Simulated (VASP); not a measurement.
Computed with PBE GGA + U (Dudarev), VASP's PBE PAW potentials (set 64) (plane waves; VASP).

A VASP calculation is set up with these files.

INCAR:
```
SYSTEM = TiS2
PREC = Accurate
ENCUT = 400
EDIFF = 1E-6
NELM = 100
ALGO = Normal
LREAL = .FALSE.
LASPH = .TRUE.
ISMEAR = 1
SIGMA = 0.1
GGA = PE
LMAXMIX = 4
LWAVE = .FALSE.
LCHARG = .FALSE.
ISIF = 2
LDAU = .TRUE.
LDAUTYPE = 2
LDAUL = 2 -1
LDAUU = 2.0 0
LDAUJ = 0 0
LDAUPRINT = 1
LORBIT = 10
```

POSCAR:
```
TiS2
1
    1.7391000000    -3.0122100000     0.0000000000
    1.7391000000     3.0122100000     0.0000000000
    0.0000000000     0.0000000000     5.8140000000
Ti S
1 2
Direct
  0.0000000000   0.0000000000   0.0000000000
  0.3333330000   0.6666670000   0.2500000000
  0.6666670000   0.3333330000   0.7500000000
```

KPOINTS:
```
Automatic mesh
0
Gamma
9 9 5
0 0 0
```

POTCAR, in this order: Ti_sv S (PBE.64 set). Program: vasp_std.

Output of the run:

**OUTCAR**
```
 ion  position               nearest neighbor table
   1  0.000  0.000  0.000-   2 2.48   3 2.48   3 2.48   2 2.48   3 2.48   2 2.48
   2  0.333  0.667  0.250-   1 2.48   1 2.48   1 2.48
   3  0.667  0.333  0.750-   1 2.48   1 2.48   1 2.48
  LATTYP: Found a hexagonal cell.
 ALAT       =     3.4782003815
 C/A-ratio  =     1.6715540688
 Subroutine PRICEL returns:
 Original cell was already a primitive cell.
 Subroutine GETGRP returns: Found 12 space group operations
The static configuration has the point symmetry D_3d.
The dynamic configuration has the point symmetry D_3d.
 Subroutine INISYM returns: Found 12 space group operations
 Subroutine IBZKPT returns following result:
 Found     50 irreducible k-points:

 Following reciprocal coordinates:
            Coordinates               Weight
  0.000000  0.000000  0.000000      1.000000
  0.111111  0.000000  0.000000      6.000000
  0.222222  0.000000  0.000000      6.000000
  0.333333 -0.000000  0.000000      6.000000
  0.444444  0.000000  0.000000      6.000000
  0.111111  0.111111  0.000000      6.000000
  0.222222  0.111111  0.000000     12.000000
  0.333333  0.111111  0.000000     12.000000
  0.444444  0.111111  0.000000      6.000000
  0.222222  0.222222  0.000000      6.000000
  0.333333  0.222222  0.000000     12.000000
  0.333333  0.333333  0.000000      2.000000
  0.000000  0.000000  0.200000      2.000000
  0.111111  0.000000  0.200000      6.000000
  0.000000  0.111111  0.200000      6.000000
  0.222222  0.000000  0.200000      6.000000
  0.000000  0.222222  0.200000      6.000000
  0.333333 -0.000000  0.200000      6.000000
 -0.000000  0.333333  0.200000      6.000000
  0.444444  0.000000  0.200000      6.000000
  0.000000  0.444444  0.200000      6.000000
  0.111111  0.111111  0.200000     12.000000
...
```

### OSZICAR
```
       N       E                     dE             d eps       ncg     rms          rms(c)
DAV:   1     0.184703952446E+03    0.18470E+03   -0.10396E+04  1600   0.124E+03
DAV:   2    -0.468401552670E+01   -0.18939E+03   -0.18690E+03  1792   0.341E+02
DAV:   3    -0.227428941095E+02   -0.18059E+02   -0.17897E+02  2528   0.100E+02
DAV:   4    -0.231512185417E+02   -0.40832E+00   -0.40814E+00  2152   0.154E+01
DAV:   5    -0.231680467956E+02   -0.16828E-01   -0.16827E-01  2568   0.264E+00    0.141E+01
DAV:   6    -0.194393849339E+02    0.37287E+01   -0.44948E+01  2304   0.537E+01    0.114E+01
DAV:   7    -0.188198168139E+02    0.61957E+00   -0.21045E+01  2296   0.321E+01    0.550E+00
DAV:   8    -0.186882093401E+02    0.13161E+00   -0.62079E+00  2080   0.185E+01    0.411E+00
DAV:   9    -0.185254689578E+02    0.16274E+00   -0.17435E+00  2248   0.977E+00    0.574E-01
DAV:  10    -0.185276224068E+02   -0.21534E-02   -0.64746E-02  2048   0.184E+00    0.476E-01
DAV:  11    -0.185329481888E+02   -0.53258E-02   -0.21218E-02  2328   0.830E-01    0.524E-01
DAV:  12    -0.185275275464E+02    0.54206E-02   -0.47239E-02  2328   0.147E+00    0.800E-02
DAV:  13    -0.185276379936E+02   -0.11045E-03   -0.17983E-03  2032   0.327E-01    0.536E-02
DAV:  14    -0.185275958386E+02    0.42155E-04   -0.17046E-04  2104   0.975E-02    0.197E-02
DAV:  15    -0.185275878536E+02    0.79850E-05   -0.44565E-05  2288   0.419E-02    0.607E-03
DAV:  16    -0.185275871785E+02    0.67508E-06   -0.98525E-06  1936   0.188E-02
   1 F= -.18527587E+02 E0= -.18527755E+02  d E =0.504419E-03
```

**OUTCAR**
```
------------------------ aborting loop because EDIFF is reached ----------------------------------------
  FORCE on cell =-STRESS in cart. coord.  units (eV):
  Direction    XX          YY          ZZ          XY          YZ          ZX
  --------------------------------------------------------------------------------------
  Total       -1.2619817     -1.2619821     -1.2244957     -0.0000000     -0.0000000     -0.0000000
  in kB      -33.1931766    -33.1931863    -32.2072034     -0.0000000     -0.0000000     -0.0000000
  external PRESSURE =     -32.8645221 kB  Pullay stress =       0.0000000 kB
  volume of cell :       60.91
      direct lattice vectors                 reciprocal lattice vectors
     1.739100000 -3.012210000  0.000000000     0.287505031 -0.165991083  0.000000000
     1.739100000  3.012210000  0.000000000     0.287505031  0.165991083  0.000000000
     0.000000000  0.000000000  5.814000000     0.000000000  0.000000000  0.171998624
  FREE ENERGIE OF THE ION-ELECTRON SYSTEM (eV)
  ---------------------------------------------------
  free  energy   TOTEN  =       -18.5275871785 eV

  energy  without entropy=      -18.5280915975  energy(sigma->0) =      -18.52775532

 total charge

# of ion       s       p       d       tot
------------------------------------------
    1        2.183   6.177   1.662  10.022
    2        1.355   2.360   0.000   3.715
    3        1.355   2.360   0.000   3.715
--------------------------------------------------
tot          4.893  10.896   1.662  17.451
```
(Selected blocks of OUTCAR.)

File OUTCAR:
```
 val. band max:        4.8743994639   @ k =   0.0000   0.0000   0.0000

 cond. band min:       5.0658674095   @ k =   0.0000   0.4444   0.4000


 Fermi energy:         4.9929100421

 k-point     1 :       0.0000    0.0000    0.0000
  band No.  band energies     occupation
      1     -53.5051      2.00000
      2     -29.6884      2.00000
      3     -29.6584      2.00000
      4     -29.6584      2.00000
      5      -8.5691      2.00000
      6      -7.0692      2.00000
      7      -0.1443      2.00000
      8       2.2593      2.00000
      9       2.2593      2.00000
     10       4.7905      2.01477
     11       4.8744      2.07041
     12       4.8744      2.07040
     13       5.5321     -0.00000
     14       5.5321     -0.00000
     15       5.9484     -0.00000
     16       8.0396      0.00000

 k-point     2 :       0.1111    0.0000    0.0000
  band No.  band energies     occupation
      1     -53.5042      2.00000
      2     -29.6864      2.00000
      3     -29.6695      2.00000
      4     -29.6610      2.00000
      5      -8.4382      2.00000
      6      -7.0375      2.00000
      7       0.0225      2.00000
      8       2.0241      2.00000
      9       2.2980      2.00000
     10       3.9134      2.00000
     11       4.4009      2.00000
     12       4.7528      2.00356
     13       5.6458     -0.00000
     14       5.9600     -0.00000
     15       6.1503     -0.00000
     16       7.8180      0.00000

 k-point     3 :       0.2222    0.0000    0.0000
  band No.  band energies     occupation
      1     -53.5018      2.00000
      2     -29.6976      2.00000
      3     -29.6810      2.00000
      4     -29.6675      2.00000
      5      -8.0766      2.00000
      6      -6.9598      2.00000
      7       0.4905      2.00000
      8       1.5605      2.00000
      9       2.3770      2.00000
     10       2.4270      2.00000
     11       3.8279      2.00000
     12       4.2819      2.00000
     13       5.5088     -0.00000
...
```

The compound is TiS2 in the 1T layered structure. The cell was not relaxed at this level. The run is one of a series of settings (LDAU = .TRUE., LDAUJ = 0 0, LDAUL = 2 -1, LDAUTYPE = 2, LDAUU = 2.0 0 against the base run), some of them coarse on purpose.
